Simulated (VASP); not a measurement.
# CoCl2 (Fm-3m) in VASP: a series of runs, part 2 of 2

VASP 6.6.1. The steps go on from the part before.

### Step 4. Single point, LDA+U, collinear spin, zero start

INCAR reads:

```
SYSTEM = CoCl2
  PREC = Accurate
  ENCUT = 520
  EDIFF = 1E-7
  ISMEAR = 0
  SIGMA = 0.05
  LREAL = .FALSE.
  LASPH = .TRUE.
  NELM = 120
  ALGO = Fast
  ISIF = 2
  LWAVE = .FALSE.
  LCHARG = .FALSE.
  ISPIN = 2
  MAGMOM = 0 0 0
  LORBIT = 11
  LMAXMIX = 4
  LDAU = .TRUE.
  LDAUTYPE = 2
  LDAUL = 2 -1
  LDAUU = 7 0
  LDAUJ = 0 0
  LDAUPRINT = 1
  NBANDS = 22
```

KPOINTS reads:

```
regular mesh
0
G
  5 5 5
  0 0 0
```

POSCAR reads:

```
CoCl2
1.0
    0.0000000000      3.0618623500      3.0618623500
    3.0618623500      0.0000000000      3.0618623500
    3.0618623500      3.0618623500      0.0000000000
Co Cl
1 2
Direct
    0.0000000000      0.0000000000      0.0000000000
    0.2500000000      0.2500000000      0.2500000000
    0.7500000000      0.7500000000      0.7500000000
```

Potentials or basis: VASP PAW LDA potentials, release 64 (Co, Cl).

The run is started by

```
> cat potpaw_LDA.64/Co/POTCAR potpaw_LDA.64/Cl/POTCAR > POTCAR
> mpirun -np 1 vasp_std > vasp.out
```

OUTCAR:

```text
SYSTEM = CoCl2
   PREC = Accurate
   ENCUT = 520
   EDIFF = 1E-7
   ISMEAR = 0
   LREAL = .FALSE.
   LASPH = .TRUE.
   NELM = 120
   ISIF = 2
   ISPIN = 2
   LORBIT = 11

 ion  position               nearest neighbor table
   1  0.000  0.000  0.000-   3 2.65   3 2.65   3 2.65   2 2.65   3 2.65   2 2.65   2 2.65   2 2.65

   2  0.250  0.250  0.250-   1 2.65   1 2.65   1 2.65   1 2.65
   3  0.750  0.750  0.750-   1 2.65   1 2.65   1 2.65   1 2.65

  LATTYP: Found a face centered cubic cell.
 ALAT       =     6.1237247000

  Lattice vectors:

 A1 = (   0.0000000000,   3.0618623500,   3.0618623500)
 A2 = (   3.0618623500,   0.0000000000,   3.0618623500)
 A3 = (   3.0618623500,   3.0618623500,   0.0000000000)

Analysis of symmetry for initial positions (statically):
=====================================================================
 Subroutine PRICEL returns:
 Original cell was already a primitive cell.

 Routine SETGRP: Setting up the symmetry group for a
 face centered cubic supercell.

 Subroutine GETGRP returns: Found 48 space group operations
 (whereof 48 operations were pure point group operations)
 out of a pool of 48 trial point group operations.

The static configuration has the point symmetry O_h .

Analysis of symmetry for dynamics (positions and initial velocities):
=====================================================================
 Subroutine PRICEL returns:
 Original cell was already a primitive cell.

 Routine SETGRP: Setting up the symmetry group for a
 face centered cubic supercell.

 Subroutine GETGRP returns: Found 48 space group operations
 (whereof 48 operations were pure point group operations)
 out of a pool of 48 trial point group operations.

The dynamic configuration has the point symmetry O_h .

Analysis of structural, dynamic, and magnetic symmetry:
=====================================================================
 Subroutine PRICEL returns:
 Original cell was already a primitive cell.

 Routine SETGRP: Setting up the symmetry group for a
 face centered cubic supercell.

 Subroutine GETGRP returns: Found 48 space group operations
 (whereof 48 operations were pure point group operations)
 out of a pool of 48 trial point group operations.

The overall configuration has the point symmetry O_h .

 Subroutine INISYM returns: Found 48 space group operations
 (whereof 48 operations are pure point group operations),
 and found     1 'primitive' translations

----------------------------------------------------------------------------------------

                                     Primitive cell

  volume of cell :      57.4099

  direct lattice vectors                    reciprocal lattice vectors
     0.000000000  3.061862350  3.061862350    -0.163299307  0.163299307  0.163299307
[... 120 lines left out ...]
 onsite density matrix

spin component  1

  0.6055 -0.0000  0.0000 -0.0000  0.0000
 -0.0000  0.6055 -0.0000  0.0000 -0.0000
  0.0000 -0.0000  0.9535  0.0000  0.0000
 -0.0000  0.0000  0.0000  0.6055 -0.0000
  0.0000 -0.0000  0.0000 -0.0000  0.9535

spin component  2

  0.6055 -0.0000  0.0000 -0.0000  0.0000
 -0.0000  0.6055 -0.0000  0.0000 -0.0000
  0.0000 -0.0000  0.9535  0.0000  0.0000
 -0.0000  0.0000  0.0000  0.6055 -0.0000
  0.0000 -0.0000  0.0000 -0.0000  0.9535

 occupancies and eigenvectors

  o =  0.6055  v =  0.0000  0.9916 -0.0000 -0.1296  0.0000  0.0000  0.0000  0.0000  0.0000  0.0000      0.0000  0.0000  0.0000  0.0000  0.0000  0.0000  0.0000  0.0000  0.0000  0.0000
  o =  0.6055  v =  1.0000  0.0000  0.0000  0.0000  0.0000  0.0000  0.0000  0.0000  0.0000  0.0000      0.0000  0.0000  0.0000  0.0000  0.0000  0.0000  0.0000  0.0000  0.0000  0.0000
  o =  0.6055  v =  0.0000 -0.1296  0.0000 -0.9916  0.0000  0.0000  0.0000  0.0000  0.0000  0.0000      0.0000  0.0000  0.0000  0.0000  0.0000  0.0000  0.0000  0.0000  0.0000  0.0000
  o =  0.6055  v =  0.0000  0.0000  0.0000  0.0000  0.0000  0.0000  0.9929  0.0000  0.1193 -0.0000      0.0000  0.0000  0.0000  0.0000  0.0000  0.0000  0.0000  0.0000  0.0000  0.0000
  o =  0.6055  v =  0.0000  0.0000  0.0000  0.0000  0.0000  1.0000  0.0000  0.0000  0.0000  0.0000      0.0000  0.0000  0.0000  0.0000  0.0000  0.0000  0.0000  0.0000  0.0000  0.0000
  o =  0.6055  v =  0.0000  0.0000  0.0000  0.0000  0.0000  0.0000  0.1193  0.0000 -0.9929 -0.0000      0.0000  0.0000  0.0000  0.0000  0.0000  0.0000  0.0000  0.0000  0.0000  0.0000
  o =  0.9535  v =  0.0000 -0.0000 -0.9701 -0.0000  0.2428  0.0000  0.0000  0.0000  0.0000  0.0000      0.0000  0.0000  0.0000  0.0000  0.0000  0.0000  0.0000  0.0000  0.0000  0.0000
  o =  0.9535  v =  0.0000  0.0000  0.2428  0.0000  0.9701  0.0000  0.0000  0.0000  0.0000  0.0000      0.0000  0.0000  0.0000  0.0000  0.0000  0.0000  0.0000  0.0000  0.0000  0.0000
  o =  0.9535  v =  0.0000  0.0000  0.0000  0.0000  0.0000  0.0000  0.0000 -0.9982  0.0000 -0.0599      0.0000  0.0000  0.0000  0.0000  0.0000  0.0000  0.0000  0.0000  0.0000  0.0000
  o =  0.9535  v =  0.0000  0.0000  0.0000  0.0000  0.0000  0.0000  0.0000 -0.0599 -0.0000  0.9982      0.0000  0.0000  0.0000  0.0000  0.0000  0.0000  0.0000  0.0000  0.0000  0.0000

 number of electron      22.9999994 magnetization      -0.0000209

 Free energy of the ion-electron system (eV)
  ---------------------------------------------------
  ext. energy  EPLUGINS =         0.00000000
  ---------------------------------------------------
  free energy    TOTEN  =        -5.96951524 eV

  energy without entropy =       -5.95769223  energy(sigma->0) =       -5.96360373

 E-fermi :   3.8713     XC(G=0): -10.2605

 val. band max:        3.8539857025   @ k =  -0.4000   0.4000   0.0000
 cond. band min:       3.9172126411   @ k =   0.4000   0.2000   0.0000
 fundamental gap:      0.0632269386
 Fermi energy:         3.8712737096

 spin component 1

 k-point     1 :       0.0000    0.0000    0.0000
  band No.  band energies     occupation
      1     -12.4218      1.00000
      2     -10.0988      1.00000
      3      -0.9099      1.00000
      4      -0.9099      1.00000
      5      -0.9099      1.00000
      6       0.8276      1.00000
[... 239 lines left out ...]
     21      16.1665      0.00000
     22      16.6986      0.00000
 Fermi energy:         3.8712737096

 spin component 2

 k-point     1 :       0.0000    0.0000    0.0000
  band No.  band energies     occupation
      1     -12.4218      1.00000
      2     -10.0989      1.00000
      3      -0.9099      1.00000
      4      -0.9099      1.00000
      5      -0.9099      1.00000
      6       0.8276      1.00000
[... 239 lines left out ...]
     21      16.1665      0.00000
     22      16.6986      0.00000

------------------------ aborting loop because EDIFF is reached ----------------------------------------

  FORCE on cell =-STRESS in cart. coord.  units (eV):
  Direction    XX          YY          ZZ          XY          YZ          ZX
  --------------------------------------------------------------------------------------
  -------------------------------------------------------------------------------------
  Total       -3.7966112     -3.7966112     -3.7966112      0.0000000      0.0000000     -0.0000000
  in kB     -105.9545777   -105.9545777   -105.9545777      0.0000000      0.0000000     -0.0000000
  external PRESSURE =    -105.9545777 kB  Pullay stress =       0.0000000 kB

 VOLUME and BASIS-vectors are now :
 -----------------------------------------------------------------------------
  energy-cutoff  :      520.00
  volume of cell :       57.41
      direct lattice vectors                 reciprocal lattice vectors
     0.000000000  3.061862350  3.061862350    -0.163299307  0.163299307  0.163299307
     3.061862350  0.000000000  3.061862350     0.163299307 -0.163299307  0.163299307
     3.061862350  3.061862350  0.000000000     0.163299307  0.163299307 -0.163299307

 POSITION                                       TOTAL-FORCE (eV/Angst)
 -----------------------------------------------------------------------------------
      0.00000      0.00000      0.00000         0.000000     -0.000000      0.000000
      1.53093      1.53093      1.53093        -0.000000     -0.000000     -0.000000
      4.59279      4.59279      4.59279         0.000000      0.000000      0.000000
 -----------------------------------------------------------------------------------
    total drift:                                0.000000     -0.000000      0.000000

  FREE ENERGIE OF THE ION-ELECTRON SYSTEM (eV)
  ---------------------------------------------------
  free  energy   TOTEN  =        -5.9695152391 eV

  energy  without entropy=       -5.9576922276  energy(sigma->0) =       -5.96360373

 total charge

# of ion       s       p       d       tot
------------------------------------------
    1        0.202   0.197   7.422   7.821
    2        1.619   3.390   0.000   5.010
    3        1.619   3.390   0.000   5.010
--------------------------------------------------
tot          3.441   6.977   7.422  17.840

 magnetization (x)

# of ion       s       p       d       tot
------------------------------------------
    1        0.000  -0.000  -0.000  -0.000
    2       -0.000  -0.000   0.000  -0.000
    3       -0.000  -0.000   0.000  -0.000
--------------------------------------------------
tot         -0.000  -0.000  -0.000  -0.000
```

OSZICAR:

```text
N       E                     dE             d eps       ncg     rms          rms(c)
DAV:   1     0.169929505414E+03    0.16993E+03   -0.98984E+03   880   0.997E+02
DAV:   2     0.106807670596E+02   -0.15925E+03   -0.14787E+03   956   0.245E+02
DAV:   3    -0.525373315216E+01   -0.15935E+02   -0.15538E+02  1072   0.843E+01
DAV:   4    -0.560622996820E+01   -0.35250E+00   -0.35168E+00  1062   0.128E+01
DAV:   5    -0.561701042231E+01   -0.10780E-01   -0.10779E-01  1204   0.230E+00    0.103E+01
RMM:   6    -0.728070137662E+01   -0.16637E+01   -0.46684E+00   992   0.195E+01    0.157E+01
RMM:   7    -0.572549526649E+01    0.15552E+01   -0.20251E+00   942   0.117E+01    0.537E+00
RMM:   8    -0.594751786873E+01   -0.22202E+00   -0.18636E-01  1033   0.417E+00    0.563E-01
RMM:   9    -0.597179157420E+01   -0.24274E-01   -0.25660E-02  1094   0.139E+00    0.168E+00
RMM:  10    -0.597087131751E+01    0.92026E-03   -0.29050E-03  1154   0.406E-01    0.145E+00
RMM:  11    -0.597033473554E+01    0.53658E-03   -0.15100E-03  1117   0.367E-01    0.635E-01
RMM:  12    -0.596967909039E+01    0.65565E-03   -0.11143E-03  1110   0.273E-01    0.236E-01
RMM:  13    -0.596952931216E+01    0.14978E-03   -0.49598E-04  1121   0.160E-01    0.994E-02
RMM:  14    -0.596950833986E+01    0.20972E-04   -0.25622E-04  1166   0.113E-01    0.227E-02
RMM:  15    -0.596951412199E+01   -0.57821E-05   -0.62717E-05  1247   0.417E-02    0.106E-02
RMM:  16    -0.596951498445E+01   -0.86245E-06   -0.10311E-05  1241   0.200E-02    0.561E-03
RMM:  17    -0.596951514947E+01   -0.16503E-06   -0.26602E-06  1099   0.806E-03    0.263E-03
RMM:  18    -0.596951523909E+01   -0.89616E-07   -0.35749E-07   882   0.375E-03
   1 F= -.59695152E+01 E0= -.59636037E+01  d E =-.118230E-01  mag=    -0.0000
```

Wall time 75 s (1 thread of AMD EPYC, shared host); peak memory 0.14 GiB.

Results:

* Free energy: -5.9695 eV
* Pressure: -10.6 GPa
* Band gap on the k mesh: none (metal or under the smearing width)
* Net moment: 0.00 μB per cell
* Valence electrons inside the program's atomic spheres: Co 7.82; Cl 5.01

Eigenvalues of the final occupation matrices:
```
    site  spin  trace               eigenvalues
site 1 d     1   3.72  0.61 0.61 0.61 0.95 0.95
site 1 d     2   3.72  0.61 0.61 0.61 0.95 0.95
```

### Step 5. Single point, LDA+U, collinear spin, random start

INCAR reads:

```
SYSTEM = CoCl2
ALGO = Fast ; EDIFF = 1E-6
ENCUT = 520 ; ISIF = 2
ISMEAR = 0 ; ISPIN = 2
LASPH = .TRUE. ; LCHARG = .TRUE.
LDAU = .TRUE. ; LDAUJ = 0 0
LDAUL = 2 -1 ; LDAUPRINT = 1
LDAUTYPE = 2 ; LDAUU = 7 0
LELF = .TRUE. ; LMAXMIX = 4
LORBIT = 11 ; LREAL = .FALSE.
LVHAR = .TRUE. ; LWAVE = .FALSE.
MAGMOM = -0.23 0 0 ; NBANDS = 22
NELM = 150 ; PREC = Accurate
SIGMA = 0.05
```

KPOINTS reads:

```
k-points
0
G
  5 5 5
  0 0 0
```

POSCAR is that of step 4.

Potentials or basis: VASP PAW LDA potentials, release 64 (Co, Cl).

The run is started by

```
> cat potpaw_LDA.64/Co/POTCAR potpaw_LDA.64/Cl/POTCAR > POTCAR
> mpirun -np 1 vasp_std > vasp.out
```

OUTCAR:

```text
SYSTEM = CoCl2
   EDIFF = 1E-6
   ENCUT = 520
   ISIF = 2
   ISMEAR = 0
   ISPIN = 2
   LASPH = .TRUE.
   LORBIT = 11
   LREAL = .FALSE.
   NELM = 150
   PREC = Accurate

 ion  position               nearest neighbor table
   1  0.000  0.000  0.000-   3 2.65   3 2.65   3 2.65   2 2.65   3 2.65   2 2.65   2 2.65   2 2.65

   2  0.250  0.250  0.250-   1 2.65   1 2.65   1 2.65   1 2.65
   3  0.750  0.750  0.750-   1 2.65   1 2.65   1 2.65   1 2.65

  LATTYP: Found a face centered cubic cell.
 ALAT       =     6.1237247000

  Lattice vectors:

 A1 = (   0.0000000000,   3.0618623500,   3.0618623500)
 A2 = (   3.0618623500,   0.0000000000,   3.0618623500)
 A3 = (   3.0618623500,   3.0618623500,   0.0000000000)

Analysis of symmetry for initial positions (statically):
=====================================================================
 Subroutine PRICEL returns:
 Original cell was already a primitive cell.
[... 479 lines left out ...]
      6      -2.3616      1.00000
[... 239 lines left out ...]
     21      15.9781      0.00000
     22      16.8178      0.00000

------------------------ aborting loop because EDIFF is reached ----------------------------------------

  FORCE on cell =-STRESS in cart. coord.  units (eV):
  Direction    XX          YY          ZZ          XY          YZ          ZX
  --------------------------------------------------------------------------------------
  -------------------------------------------------------------------------------------
  Total       -1.3811130     -1.3811130     -1.3811130      0.0000000     -0.0000000      0.0000000
  in kB      -38.5436482    -38.5436482    -38.5436482      0.0000000     -0.0000000      0.0000000
  external PRESSURE =     -38.5436482 kB  Pullay stress =       0.0000000 kB

 VOLUME and BASIS-vectors are now :
 -----------------------------------------------------------------------------
  energy-cutoff  :      520.00
  volume of cell :       57.41
      direct lattice vectors                 reciprocal lattice vectors
     0.000000000  3.061862350  3.061862350    -0.163299307  0.163299307  0.163299307
     3.061862350  0.000000000  3.061862350     0.163299307 -0.163299307  0.163299307
     3.061862350  3.061862350  0.000000000     0.163299307  0.163299307 -0.163299307

 POSITION                                       TOTAL-FORCE (eV/Angst)
 -----------------------------------------------------------------------------------
      0.00000      0.00000      0.00000         0.000000      0.000000      0.000000
      1.53093      1.53093      1.53093        -0.000000     -0.000000     -0.000000
      4.59279      4.59279      4.59279         0.000000      0.000000      0.000000
 -----------------------------------------------------------------------------------
    total drift:                                0.000000     -0.000000      0.000000

  FREE ENERGIE OF THE ION-ELECTRON SYSTEM (eV)
  ---------------------------------------------------
  free  energy   TOTEN  =       -10.7070226505 eV

  energy  without entropy=      -10.7070226505  energy(sigma->0) =      -10.70702265

 total charge

# of ion       s       p       d       tot
------------------------------------------
    1        0.249   0.233   7.045   7.527
    2        1.604   3.500   0.000   5.103
    3        1.604   3.500   0.000   5.103
--------------------------------------------------
tot          3.457   7.232   7.045  17.734

 magnetization (x)

# of ion       s       p       d       tot
------------------------------------------
    1       -0.012  -0.009  -2.750  -2.771
    2       -0.005  -0.081   0.000  -0.087
    3       -0.005  -0.081   0.000  -0.087
--------------------------------------------------
tot         -0.023  -0.172  -2.750  -2.945
```

OSZICAR:

```text
N       E                     dE             d eps       ncg     rms          rms(c)
DAV:   1     0.169843500530E+03    0.16984E+03   -0.99026E+03   880   0.997E+02
DAV:   2     0.105923603682E+02   -0.15925E+03   -0.14781E+03   956   0.245E+02
DAV:   3    -0.535038612431E+01   -0.15943E+02   -0.15554E+02  1066   0.843E+01
DAV:   4    -0.570091365797E+01   -0.35053E+00   -0.34952E+00  1062   0.128E+01
DAV:   5    -0.571162603469E+01   -0.10712E-01   -0.10710E-01  1226   0.230E+00    0.116E+01
RMM:   6    -0.875092432106E+01   -0.30393E+01   -0.55174E+00  1004   0.203E+01    0.133E+01
RMM:   7    -0.102235976345E+02   -0.14727E+01   -0.96928E-01   992   0.929E+00    0.709E+00
RMM:   8    -0.991764890263E+01    0.30595E+00   -0.15558E+00  1239   0.847E+00    0.787E+00
RMM:   9    -0.105665493269E+02   -0.64890E+00   -0.19000E-01  1087   0.323E+00    0.402E+00
RMM:  10    -0.106746423710E+02   -0.10809E+00   -0.69393E-02  1062   0.208E+00    0.183E+00
RMM:  11    -0.107043051431E+02   -0.29663E-01   -0.43204E-02  1105   0.161E+00    0.624E-01
RMM:  12    -0.107069927938E+02   -0.26877E-02   -0.77410E-03  1189   0.720E-01    0.213E-01
RMM:  13    -0.107068213447E+02    0.17145E-03   -0.14462E-03  1164   0.264E-01    0.119E-01
RMM:  14    -0.107068974264E+02   -0.76082E-04   -0.26249E-04  1231   0.107E-01    0.888E-02
RMM:  15    -0.107070145140E+02   -0.11709E-03   -0.11383E-04  1116   0.747E-02    0.136E-02
RMM:  16    -0.107070219129E+02   -0.73988E-05   -0.35602E-05  1196   0.339E-02    0.821E-03
RMM:  17    -0.107070226505E+02   -0.73768E-06   -0.62205E-06  1062   0.155E-02
   1 F= -.10707023E+02 E0= -.10707023E+02  d E =-.185181E-19  mag=    -2.9999
```

Wall time 73 s (1 thread of AMD EPYC, shared host); peak memory 0.14 GiB.

Results:

- Free energy: -10.7070 eV
- Pressure: -3.9 GPa
- Band gap on the k mesh: 2.53 eV, direct
- Net moment: -3.00 μB per cell
- Site moments: Co -2.77; Cl -0.09 μB
- Valence electrons inside the program's atomic spheres: Co 7.53; Cl 5.10

Levels at points of the mesh, in eV from the valence-band top:
Spin up:
| k point | band 6 | band 7 | band 8 | band 9 | band 10 | band 11 | band 12 | band 13 | band 14 | band 15 |
| --- | --- | --- | --- | --- | --- | --- | --- | --- | --- | --- |
| (0.00, 0.00, 0.00) | -3.52 | -3.52 | -0.93 | -0.93 | -0.93 | 3.24 | 3.24 | 3.24 | 3.24 | 5.80 |
Spin down:
| k point | band 11 | band 12 | band 13 | band 14 | band 15 | band 16 |
| --- | --- | --- | --- | --- | --- | --- |
| (0.00, 0.00, 0.00) | -1.06 | -1.06 | -1.06 | 2.75 | 5.55 | 5.55 |

Eigenvalues of the final occupation matrices:
```csv
site,spin,trace,eigenvalues
site 1 d,1,2.16,0.08 0.08 0.08 0.96 0.96
site 1 d,2,4.91,0.97 0.97 0.99 0.99 0.99
```

Caveat: an odd mesh through Γ misses points on the zone boundary, where band edges often lie; a cell with one magnetic atom can't hold antiferromagnetic order, which such compounds often take.

### Step 6. Overview

```csv
spin,supercell matrix,gap on the mesh (eV),pressure (GPa),moment (μB)
"collinear, ferromagnetic start",-,2.53,-3.8,3.00
"collinear, antiferromagnetic start","[1, 0, 0, 0, 1, 0, 0, 0, 2]",2.63,-3.8,0.00
"collinear, zero start",-,none,-10.6,0.00
"collinear, random start",-,2.53,-3.9,3.00
```

Alike in all rows: task single point; level LDA+U; potentials or basis VASP PAW LDA potentials, release 64 (Co, Cl); Co d U = 7 eV; cell as given; k mesh 5 × 5 × 5; cutoff (eV) 520; smearing gaussian 0.05 eV.

On the cell as given the gap runs from zero (LDA+U) to 2.63 eV (LDA+U).

Caveats: an odd mesh through Γ misses points on the zone boundary, where band edges often lie (some runs); a cell with one magnetic atom can't hold antiferromagnetic order, which such compounds often take (some runs).

Total energies depend on the potentials used, so only differences within one code and one set of settings carry meaning.
